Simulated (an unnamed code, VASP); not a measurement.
# PbS: VASP beside the unnamed code

Aim: how closely do two programs agree when they are given the same cell, functional and k mesh? The cell is taken from a series of runs on this material, whose earlier steps may have relaxed, scaled, displaced or heated it; both programs get it as it stands.

Main program and level: unnamed code; plane waves, with VASP 6.6.1 beside it; HSE06.

### 1. Starting point

The structure is cubic, space group Fm-3m (No. 225). Conventional cell: a = 5.863 Å, b = 5.863 Å, c = 5.863 Å, α = 90.00°, β = 90.00°, γ = 90.00°. Nearest to Pb lie 6 S at 2.93 Å. Nearest to S lie 6 Pb at 2.93 Å. Farther neighbours and most contacts between anions are not listed.

### 2. The unnamed code: single point, HSE06

The unnamed code runs on its PAW soft_1 files.

A single point takes one fixed geometry, so differences don't come from the geometry; what else differs is listed under the comparison.

input.yaml

```yaml
crystal:
  lattice:
    - [0.0, 2.9316064937, 2.9316064937]
    - [2.9316064937, 0.0, 2.9316064937]
    - [2.9316064937, 2.9316064937, 0.0]
  atoms:
    - { symbol: Pb, position: [0.0, 0.0, 0.0] }
    - { symbol: S, position: [0.5, 0.5, 0.5] }
kpoints:
  mp_grid: { grid: [6, 6, 6] }
scf:
  occupations: { method: fermi_dirac, width: 0.02 }
hamiltonian:
  xc: hse06
  pseudopotentials: { kind: paw, paw: { folder: soft_1 } }
basis:
  ecutwfc: 600
output:
  forces: true
  stress: true
```

Run with:

```
dft run input.yaml --threads 8 --pin off --max-ram 18432MiB --backend cpu --events-out ev --progress --plain --runs-dir out
```

Numbers of over 12 decimals in the logs are rounded to 6 here.

The log of the run:

```text
Warning: output.stress: scf.convergence.dr2_threshold = 1e-7 eV (the SCF's general default) is looser than the 2e-10 eV advised for a printed stress (1e-10 eV for each atom of the cell: 2). What an SCF threshold leaves in a stress goes as its square root, and in the free energy as the threshold itself, and one threshold admits the most on a small cell: [figures from the program's tests cut] Set scf.convergence.dr2_threshold to 2e-10 eV or tighter. The threshold is an SCF's pass mark: one that does not reach it within its budget of iterations ends unconverged, or closes short of it on a stop that the run arms, and scf.convergence.dr2_threshold's page says what that costs each kind of run
Warning: output.stress: scf.exx.energy_threshold = 1e-6 eV is looser than the 2e-8 eV advised for a stress under a hybrid functional (1e-8 eV for each atom of the cell: 2). Every SCF of the exchange loop can meet its threshold on dr2 while the loop round them stops early: no threshold on dr2 bounds what that leaves in the stress. Set scf.exx.energy_threshold to 2e-8 eV or tighter. The threshold is the loop's pass mark: a loop that does not reach it within its budget of cycles ends unconverged, and scf.exx.energy_threshold's page has the law
Engine: dft, aarch64-unknown-linux-gnu
Pseudopotentials: kind: paw
Pseudopotential: Pb, paw, valence charge 14, recommended cutoff 420 eV (normal), soft_1/Pb.paw
Pseudopotential: S, paw, valence charge 6, recommended cutoff 420 eV (normal), soft_1/S.paw
Functional definition: HSE06
  parameter a = 0.25
  parameter omega = 0.11/bohr
  exchange = pbe_x - a*pbe_x_sr(omega) + a*exact_x_sr(omega)
  correlation = pbe_c
Crystal: 2 atoms, lattice volume = 50.390 Å³
Basis set: ecut = 600 eV, 1687 PW (Γ), exchange–correlation on 72×72×72 points (8 copies of the dense FFT grid, shifted against one another)
Bands: 14, of which v1, the nominal top of the filled ones, is band 10 counted from 1 (9 counted from 0)
Symmetry: 48 space group operations
Space group: Fm-3m (ITA 225), of the structure as read, at distance tolerance 3.7e-5 Å
k-points: 16 of 216
Non-local potential: Pb, projectors of the file, l = 0: 2, l = 1: 2, l = 2: 2, l = 3: 1
Non-local potential: S, projectors of the file, l = 0: 2, l = 1: 2, l = 2: 1
PAW form: soft (Blöchl's): semilocal exchange-correlation on the pseudo side does not see the compensation charge
PAW frozen core: Pb, regenerated for the run's functional, and the local potential with it (the file was generated under x = pbe(κ = 0.804, μ = 0.219515), c = pbe(β = 0.066725))
PAW frozen core: S, regenerated for the run's functional, and the local potential with it (the file was generated under x = pbe(κ = 0.804, μ = 0.219515), c = pbe(β = 0.066725))
PAW one-centre angular grid: Pb, 590 points (default); XC on 64 Gauss nodes
PAW one-centre angular grid: S, 110 points (default); XC on 64 Gauss nodes
Initial density: superposition of atomic densities (chi_scale 0.1, normalization cell, long waves kept (reshape's long-wave potential 0.00 eV rms))
Initial wavefunctions: pseudopotential atomic-orbital guess
Functional: x = pbe(κ = 0.804, μ = 0.219515), c = pbe(β = 0.066725), warm-up for x = pbe(κ = 0.804, μ = 0.219515) + 0.25 (exact − pbe) at short range (hse, ω = 0.207870 Å⁻¹), c = pbe(β = 0.066725); HSE06 as pw.x's `hse` composes it (authors' and Libxc's form: `xc: wpbeh`)
SCF iter   1: F=—  HF=-12812.184523 eV  |F-HF|=—  |Δ(HF+E_count)|=         —  Δρ=3.05e-2  dr2=1.01e0  ethr=1.00e-1  ⟨swp⟩=6.4  Hψ=689  notcnv=0
preconditioner: auto → none  [insulator: Δε(μ)=0.574 eV  Ē_g=15.482 eV  σ=0.020 eV  W_gap=1.00  n_scr=14 (ndim 8)  ℏωp=23.4 eV  f_vac=0.000  D(μ)=0.00/eV (n_scr^D=0)]
SCF iter   2: F=—  HF=-12811.977111 eV  |F-HF|=—  |Δ(HF+E_count)|=   2.07e-1  Δρ=1.37e-2  dr2=1.80e-1  ethr=5.06e-3  ⟨swp⟩=3.3  Hψ=501  notcnv=0  defer=1
iter 3 solved again at ethr=8.49e-6 eV; its pass at ethr=8.99e-4 eV (dr2=1.70e-3 eV) is discarded
SCF iter   3: F=—  HF=-12811.942394 eV  |F-HF|=—  |Δ(HF+E_count)|=   3.47e-2  Δρ=2.28e-3  dr2=1.68e-3  ethr=8.49e-6  ⟨swp⟩=4.5  Hψ=1198  notcnv=0  defer=6
SCF iter   4: F=—  HF=-12811.942395 eV  |F-HF|=—  |Δ(HF+E_count)|=   6.69e-7  Δρ=6.84e-4  dr2=2.16e-4  ethr=8.40e-6  ⟨swp⟩=3.2  Hψ=582  notcnv=0  defer=3
SCF iter   5: F=-12811.942340 eV  HF=-12811.942339 eV  |F-HF|=1.57e-6  |Δ(HF+E_count)|=   5.59e-5  Δρ=9.85e-5  dr2=3.29e-6  ethr=1.08e-6  ⟨swp⟩=3.5  Hψ=549  notcnv=0  defer=2
SCF 1 stopped early in 5 iterations: F = -12811.942340 eV  dr2 = 3.29e-6
  greatest PAW one-centre occupation: 0.982 electrons in one spin orbital (limit 2), on the Pb atom at site 0 (counted from 0), in its partial waves of l = 2
Initial density: handed on by an earlier stage of this run
Initial wavefunctions: those handed on with the density
Functional: x = pbe(κ = 0.804, μ = 0.219515) + 0.25 (exact − pbe) at short range (hse, ω = 0.207870 Å⁻¹), c = pbe(β = 0.066725); HSE06 as pw.x's `hse` composes it (authors' and Libxc's form: `xc: wpbeh`)
Exchange kernel: α = 0.2500, screened, ω = 0.2079 Å⁻¹, Wigner–Seitz truncation, v(0) = 1046.7585 eV·Å³, q-mesh 6×6×6, nearest image of the exchange supercell L = 24.88 Å, pair-density grid 18×18×18, without the augmentation charges, whose exchange is taken in its separable form by FFT convolution over the k-point mesh (sized by the pseudopotential files, 30×30×30 at the most), smooth part of the exact exchange by density-matrix convolution
Frozen-core exchange: fock
SCF iter   1: F=—  HF=-12815.941890 eV  |F-HF|=—  |Δ(HF+E_count)|=         —  Δρ=5.59e-3  dr2=1.24e-2  ethr=1.64e-7  ⟨swp⟩=8.9  Hψ=1312  notcnv=0
preconditioner: auto → none  [insulator: Δε(μ)=0.623 eV  Ē_g=17.495 eV  σ=0.020 eV  W_gap=1.00  n_scr=14 (ndim 8)  ℏωp=23.4 eV  f_vac=0.000  D(μ)=0.00/eV (n_scr^D=0)]
SCF iter   2: F=—  HF=-12815.937223 eV  |F-HF|=—  |Δ(HF+E_count)|=   4.67e-3  Δρ=1.37e-3  dr2=1.37e-3  ethr=1.64e-7  ⟨swp⟩=4.0  Hψ=816  notcnv=0
SCF iter   3: F=—  HF=-12815.941706 eV  |F-HF|=—  |Δ(HF+E_count)|=   4.48e-3  Δρ=9.28e-4  dr2=3.71e-4  ethr=1.64e-7  ⟨swp⟩=4.8  Hψ=813  notcnv=0
SCF iter   4: F=—  HF=-12815.941597 eV  |F-HF|=—  |Δ(HF+E_count)|=   1.09e-4  Δρ=1.75e-4  dr2=1.64e-5  ethr=1.64e-7  ⟨swp⟩=3.9  Hψ=585  notcnv=0
SCF iter   5: F=-12815.941639 eV  HF=-12815.941640 eV  |F-HF|=1.06e-6  |Δ(HF+E_count)|=   4.27e-5  Δρ=6.27e-5  dr2=1.75e-6  ethr=6.18e-8  ⟨swp⟩=4.0  Hψ=506  notcnv=0
SCF 2 stopped early in 5 iterations: F = -12815.941639 eV  dr2 = 1.75e-6
hybrid outer 1: dexx = +4.904e-3 eV, tail = 1.32e-5 eV
Exchange kernel: α = 0.2500, screened, ω = 0.2079 Å⁻¹, Wigner–Seitz truncation, v(0) = 1046.7585 eV·Å³, q-mesh 6×6×6, nearest image of the exchange supercell L = 24.88 Å, pair-density grid 18×18×18, without the augmentation charges, whose exchange is taken in its separable form by FFT convolution over the k-point mesh (sized by the pseudopotential files, 30×30×30 at the most), smooth part of the exact exchange by density-matrix convolution
Frozen-core exchange: fock
SCF iter   1: F=—  HF=-12815.941509 eV  |F-HF|=—  |Δ(HF+E_count)|=         —  Δρ=4.35e-5  dr2=8.92e-7  ethr=3.30e-7  ⟨swp⟩=4.4  Hψ=555  notcnv=0
preconditioner: auto → none  [insulator: Δε(μ)=0.637 eV  Ē_g=17.469 eV  σ=0.020 eV  W_gap=1.00  n_scr=14 (ndim 8)  ℏωp=23.4 eV  f_vac=0.000  D(μ)=0.00/eV (n_scr^D=0)]
SCF iter   2: F=—  HF=-12815.941509 eV  |F-HF|=—  |Δ(HF+E_count)|=   1.03e-7  Δρ=1.25e-5  dr2=4.42e-8  ethr=3.58e-9  ⟨swp⟩=3.9  Hψ=580  notcnv=0
SCF iter   3: F=-12815.941509 eV  HF=-12815.941509 eV  |F-HF|=5.80e-9  |Δ(HF+E_count)|=   2.01e-7  Δρ=4.96e-6  dr2=8.79e-9  ethr=9.31e-11  ⟨swp⟩=4.2  Hψ=685  notcnv=0  defer=1
SCF 3 converged in 3 iterations: F = -12815.941509 eV  dr2 = 8.79e-9
  Residual-converged pass: ⟨swp⟩=3.1  Hψ=464  notcnv=0  max |occ|·‖R‖ = 2.4e-6 eV (tolerance 2.4e-6 eV)  dr2=8.78e-9  dr2_onsite=1.95e-9  max |Δocc| = 4.4e-16
hybrid outer 2: dexx = +1.588e-7 eV, tail = 2.41e-8 eV, Δε = 1.68e-3 eV (about 9.67e-5 eV left of the loop's levels)
hybrid SCF converged: 2 outer / 8 inner (+5 warm-up), last move |dexx| = 1.59e-7 eV, tail = 2.41e-8 eV
Stability not checked: this state was not tested for a lower state beside it, because the functional holds exact exchange (a hybrid, or Hartree-Fock), whose exchange loop this test does not read (fock_operator; see scf.lower_state_search)
Free energy (F): -12815.941509 eV
Frozen-core exchange: fock
Harris-Foulkes:  -12815.941509 eV  (|F-HF|=5.80e-9)
Internal energy: -12815.941509 eV  (E = F + TS)
E sigma→0 (E₀):  -12815.941509 eV
Fermi energy:    9.236586 eV
--- Per-component energies (eV) ---
  E_band       = -73.946400
  E_kinetic    = 397.521339
  E_local      = -1162.681846  (includes V_loc(G=0)·N_el)
  E_nonlocal   = 339.672683
  E_hartree    = 440.135891
  E_xc         = -236.872914
  E_vxc        = -178.014575  (∫ρ·V_xc dr)
  E_exx        = -42.651017  (= α·E_x^exact, valence–valence)
  E_paw        = -11020.321055  (= ΣΔE_a)
  E_vpaw       = -265.415937  (= ΣTr[D̂ρ^β])
  E_aug_tail   = -0.000008  (compensation charges beyond the density's cutoff)
  E_ewald      = -1530.981993
  E_core_change = 0.237411  (= ΣΔE_core)
  E_smearing   = -0.000000  (= −TS)
  E_closure    = -0.000000  (closes the sum)
  Σ components = -12815.941509   (vs F -12815.941509, Δ=0.00e0)
--- Forces (eV/Å), atoms counted from 1 ---
  atom   1  Pb     0.00000000     0.00000000    -0.00000000
  atom   2  S      0.00000000     0.00000000     0.00000000
  max |Σ_I F_I| component: 3.45e-30 eV/Å
--- Stress (GPa, compression-positive) ---
        3.420014       0.000000      -0.000000
        0.000000       3.420014       0.000000
        0.000000      -0.000000       3.420014
  P = ⅓ Tr σ = 3.4200 GPa (34.200 kbar)
--- Band table (eV; the first three rows and the last of 16) ---
  k-point 0: bands = [... 6 lower, 2.5073, 6.1076, 6.1076, 6.1076, 15.0028, 15.0028]
  k-point 1: bands = [... 6 lower, 1.4793, 6.1941, 6.1941, 6.9137, 12.9139, 13.5669]
  k-point 2: bands = [... 6 lower, -0.2008, 6.4106, 6.4106, 8.0856, 10.7524, 11.9065]
  k-point 15: bands = [... 6 lower, 0.2921, 3.0795, 4.0614, 6.6655, 12.6668, 13.6718]
  guard bands above this table: 2 of the run's 14 bands. The solve was not asked for them (output.publish_guard_bands: true or output.eigenvalues: true publishes all)
```

Together with a second run for the bands (not shown), it took 4.1 min on 8 threads of Arm Neoverse V1, shared host.

The column dr2 measures how far the density is from self-consistency, as an energy; F and HF (Harris–Foulkes) agree once it is small.

The run ends at a pressure of 3.42 GPa.

### 3. VASP: single point, HSE06

The same cell, functional, mesh and smearing now go to VASP, with its own data sets.

Lines of VASP's logs that name or quote its potential files are left out.

The run reads the wave functions of an earlier VASP run, which isn't shown here.

INCAR

```
SYSTEM = PbS
PREC = Accurate
ENCUT = 400
EDIFF = 1E-06
NELM = 100
ISMEAR = -1
SIGMA = 0.02
LREAL = .FALSE.
ALGO = Normal
LHFCALC = .TRUE.
AEXX = 0.25
GGA = PE
HFSCREEN = 0.208
LASPH = .TRUE.
NBANDS = 16
PRECFOCK = Fast
LORBIT = 11
LWAVE = .FALSE.
LCHARG = .FALSE.
KPAR = 8
ISIF = 2
```

POSCAR

```
PbS
1.0
    0.0000000000      2.9316064937      2.9316064937
    2.9316064937      0.0000000000      2.9316064937
    2.9316064937      2.9316064937      0.0000000000
Pb S
1 1
Direct
    0.0000000000      0.0000000000      0.0000000000
    0.5000000000      0.5000000000      0.5000000000
```

KPOINTS

```
Automatic mesh
0
Gamma
6 6 6
0 0 0
```

PAW data sets: Pb_d and S (PBE family, release 64).

Run with:

```
mpirun -np 8 vasp_std
```

The log of the run:

```text
[banner, memory and clock lines left out]
running    8 mpi-ranks, on    1 nodes
 distrk:  each k-point on    1 cores,    8 groups
 distr:  one band on    1 cores,    1 groups

 POSCAR found type information on POSCAR PbS
 POSCAR found :  2 types and       2 ions
|                                                                             |
|           W    W    AA    RRRRR   N    N  II  N    N   GGGG   !!!           |
|           W    W   A  A   R    R  NN   N  II  NN   N  G    G  !!!           |
|           W    W  A    A  R    R  N N  N  II  N N  N  G       !!!           |
|           W WW W  AAAAAA  RRRRR   N  N N  II  N  N N  G  GGG   !            |
|           WW  WW  A    A  R   R   N   NN  II  N   NN  G    G                |
|           W    W  A    A  R    R  N    N  II  N    N   GGGG   !!!           |
|                                                                             |
|     For optimal performance we recommend to set                             |
|       NCORE = 2 up to number-of-cores-per-socket                            |
|     NCORE specifies how many cores store one orbital (NPAR=cpu/NCORE).      |
|     This setting can greatly improve the performance of VASP for DFT.       |
|     The default, NCORE=1 might be grossly inefficient on modern             |
|     multi-core architectures or massively parallel machines. Do your        |
|     Unfortunately you need to use the default for GW and RPA                |
|     calculations (for HF NCORE is supported but not extensively tested      |
|     yet).                                                                   |
|                                                                             |

 LDA part: xc-table for (Slater+PW92), standard interpolation
 found WAVECAR, reading the header
 POSCAR, INCAR and KPOINTS ok, starting setup
 FFT: planning ... GRIDC
 FFT: planning ... GRID_SOFT
 FFT: planning ... GRID
 reading WAVECAR
 the WAVECAR file was read successfully
 initial charge from wavefunction
 entering main loop
       N       E                     dE             d eps       ncg     rms          rms(c)
DAV:   1    -0.103763679491E+02   -0.10376E+02   -0.39344E-01   640   0.749E+00    0.925E-01
DAV:   2    -0.103804078140E+02   -0.40399E-02   -0.25430E-02   584   0.105E+00    0.521E-01
DAV:   3    -0.103795696035E+02    0.83821E-03   -0.20164E-03   792   0.515E-01    0.318E-01
DAV:   4    -0.103794158710E+02    0.15373E-03   -0.37311E-04   704   0.217E-01    0.181E-01
DAV:   5    -0.103793784988E+02    0.37372E-04   -0.52755E-05   768   0.918E-02    0.955E-02
DAV:   6    -0.103793635060E+02    0.14993E-04   -0.10198E-05   672   0.401E-02    0.471E-02
DAV:   7    -0.103793592116E+02    0.42944E-05   -0.41622E-06   680   0.192E-02    0.223E-02
DAV:   8    -0.103793583463E+02    0.86529E-06   -0.10756E-06   472   0.961E-03
   1 F= -.10379358E+02 E0= -.10379358E+02  d E =-.338379E-08
```

Hardware: 8 MPI ranks of Intel Xeon 6975P-C (Granite Rapids), shared host.

From OUTCAR (step 3):

```text
ion  position               nearest neighbor table
   1  0.000  0.000  0.000-   2 2.93   2 2.93   2 2.93   2 2.93   2 2.93   2 2.93
   2  0.500  0.500  0.500-   1 2.93   1 2.93   1 2.93   1 2.93   1 2.93   1 2.93

  LATTYP: Found a face centered cubic cell.
 ALAT       =     5.8632129874

 Subroutine GETGRP returns: Found 48 space group operations
 (whereof 48 operations were pure point group operations)

The static configuration has the point symmetry O_h .

 Found     16 irreducible k-points:

   k-points           NKPTS =     16   k-points in BZ     NKDIM =    216   number of bands    NBANDS=     16

   dimension x,y,z NGX =    28 NGY =   28 NGZ =   28
   dimension x,y,z NGXF=    56 NGYF=   56 NGZF=   56

   ENCUT  =  400.0 eV  29.40 Ry    5.42 a.u.   6.76  6.76  6.76*2*pi/ulx,y,z

   NELECT =      20.0000    total number of electrons

 k-points in reciprocal lattice and weights: Automatic mesh
   0.00000000  0.00000000  0.00000000       0.005
   0.16666667  0.00000000  0.00000000       0.037
   0.33333333  0.00000000  0.00000000       0.037
   0.50000000  0.00000000  0.00000000       0.019
   0.16666667  0.16666667  0.00000000       0.028
   0.33333333  0.16666667  0.00000000       0.111
   0.50000000  0.16666667  0.00000000       0.111
  -0.33333333  0.16666667  0.00000000       0.111
  -0.16666667  0.16666667  0.00000000       0.056
[...]
-0.33333333  0.33333333  0.16666667       0.111
  -0.33333333  0.50000000  0.16666667       0.056

  exchange ACFDT corr.  =         0.00000000  see jH, gK, PRB 81, 115126

 average (electrostatic) potential at core
       1 -85.3775       2 -81.4873

 E-fermi :   6.3957

 k-point     1 :       0.0000    0.0000    0.0000
  band No.  band energies     occupation
    ...
      6      -9.4853      2.00000
      7      -0.3302      2.00000
      8       3.2666      2.00000
      9       3.2666      2.00000
     10       3.2666      2.00000
     11      12.1619      0.00000
     12      12.1619      0.00000
     13      12.1619      0.00000
     14      13.3412      0.00000
     15      13.3412      0.00000
    ...

 k-point     2 :       0.1667    0.0000    0.0000
  band No.  band energies     occupation
    ...
      6      -9.2201      2.00000
      7      -1.3586      2.00000
      8       3.3526      2.00000
      9       3.3526      2.00000
     10       4.0731      2.00000
     11      10.0741      0.00000
     12      10.7257      0.00000
     13      10.7257      0.00000
     14      13.3264      0.00000
     15      14.0174      0.00000
    ...

 k-point     3 :       0.3333    0.0000    0.0000
  band No.  band energies     occupation
    ...
      6      -8.5477      2.00000
      7      -3.0380      2.00000
      8       3.5679      2.00000
      9       3.5679      2.00000
     10       5.2452      2.00000
     11       7.9115      0.00000
     12       9.0635      0.00000
     13       9.0635      0.00000
     14      14.0929      0.00000
     15      15.5428      0.00000
    ...

  Total        1.0360647      1.0360647      1.0360647      0.0000000      0.0000000      0.0000000
  in kB       32.9420365     32.9420365     32.9420365      0.0000000      0.0000000      0.0000000
  external PRESSURE =      32.9420365 kB  Pullay stress =       0.0000000 kB

  energy-cutoff  :      400.00
  volume of cell :       50.39
      direct lattice vectors                 reciprocal lattice vectors
     0.000000000  2.931606494  2.931606494    -0.170554950  0.170554950  0.170554950
     2.931606494  0.000000000  2.931606494     0.170554950 -0.170554950  0.170554950
     2.931606494  2.931606494  0.000000000     0.170554950  0.170554950 -0.170554950

 POSITION                                       TOTAL-FORCE (eV/Angst)
 -----------------------------------------------------------------------------------
      0.00000      0.00000      0.00000         0.000000      0.000000      0.000000
      2.93161      2.93161      2.93161        -0.000000      0.000000     -0.000000
 -----------------------------------------------------------------------------------
    total drift:                                0.000000      0.000000      0.000000

  FREE ENERGIE OF THE ION-ELECTRON SYSTEM (eV)
  ---------------------------------------------------
  free  energy   TOTEN  =       -10.3793583463 eV

  energy  without entropy=      -10.3793583429  energy(sigma->0) =      -10.37935834

 total charge
# of ion       s       p       d       tot
------------------------------------------
    1        1.524   0.489   9.854  11.867
    2        1.343   2.370   0.000   3.713
--------------------------------------------------
tot          2.867   2.859   9.854  15.580

[... 3 further parts left out ...]
```

The run ends at a pressure of 3.29 GPa.

### 4. Side by side

Known differences besides the potentials themselves: exact exchange at q = 0 is treated differently, which shows on coarse meshes; VASP keeps PBE cores, the unnamed code makes them for the functional; the cutoff is 600 eV in the unnamed code and 400 eV in VASP; VASP takes a coarser grid for exact exchange (PRECFOCK = Fast). Total energies have different zeros and are not compared.

The two programs side by side:

```tsv
quantity	unnamed code	VASP	difference
pressure (GPa)	3.42	3.29	+0.13
gap on the k mesh (eV)	0.637	0.632	+0.005
```

A gap on the mesh is an upper bound, since the band edges may lie between its points; neither run holds spin-orbit coupling, which can move the band edges of a compound of Pb.

### 5. What came out

```json
{
  "difference in gap on the k mesh (single point, HSE06)": "0.0045 eV"
}
```

**Reading.** The difference in gap on the k mesh is 0.0045 eV (single point, HSE06), within the 0.08 eV picked in this series as the mark of a large difference. How closely two codes agree says nothing of how well the functional describes the real material.

[Lines on the potential files, build, host, timing and source positions are cut from VASP's logs without a mark.]

[Logs are printed without paths, hosts, clocks, repeated set-up lines and the standing remarks that a program may print on its own settings, such as how far it seeks lower states.]

[Hosts, paths, dates, database ids (printed as entryN), source tags and the programs' standing remarks are cut or masked in the printed files.]

[VASP runs that did not converge can be left out without a line of their own.]
